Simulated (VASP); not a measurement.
A 63-atom supercell of SiC (zinc blende) holds V on the Si site with a neighbouring C vacancy in charge state +0. It is relaxed twice, with the total moment held at 1 and at 3 μB. The numbers are results of PBE GGA, VASP's PBE PAW potentials (set 64) (plane waves; VASP), not measurements. Settings: PREC = Normal, LREAL = Auto, ISYM = 0, EDIFF = 1E-5, 400 eV cut-off, 1×1×1 Γ-centred mesh, Gaussian smearing of 0.050 eV, potentials Si C V_sv.

The supercell is sampled at Γ alone, which is coarse: total energies, pressure and levels can be off, energies of defects by several tenths of an eV.

Which spin state lies lower, and by how much?

The state with 3 μB lies lower, by 0.19 eV.

The cell is a supercell with a defect, built from SiC (zinc blende).
